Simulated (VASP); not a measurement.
CdRhF6, 16 atoms in the cell. The cell holds a slab with vacuum, 16 atoms: a = 5.216 Å, b = 5.800 Å, c = 16.946 Å, α = 90.00°, β = 90.00°, γ = 119.73°. The cell was built by a generator and needn't be a form met in nature.

| Property | Result |
| --- | --- |
| Program | VASP 6.6.1 |
| Task | single point |
| Functional | PBE |
| Potentials or basis | VASP PAW PBE potentials, release 64 (F, Rh_pv, Cd) |
| Cutoff | 520 eV |
| k mesh | 3 × 3 × 1 |
| Occupations | fermi-dirac, width 0.05 eV |
| Spin | no spin polarisation |
| Dipole correction | no |
| Further INCAR settings | LREAL = Auto; ALGO = Fast; EDIFF = 1e-07; NBANDS = 83 |

Potentials or basis: VASP PAW PBE potentials, release 64 (F, Rh_pv, Cd).

Command:

```console
$ cat potpaw_PBE.64/F/POTCAR potpaw_PBE.64/Rh_pv/POTCAR potpaw_PBE.64/Cd/POTCAR > POTCAR
$ mpirun -np 1 vasp_std > vasp.out
```

Hardware: 1 thread of Intel(R) Xeon(R) 6975P-C (Granite Rapids) (shared host).

Estimate the wall time of this run.

Run time: 7 min on 1 thread of Intel(R) Xeon(R) 6975P-C (Granite Rapids), on a shared host, peak memory 0.58 GiB. Counts: scf iterations 33, k points 5.
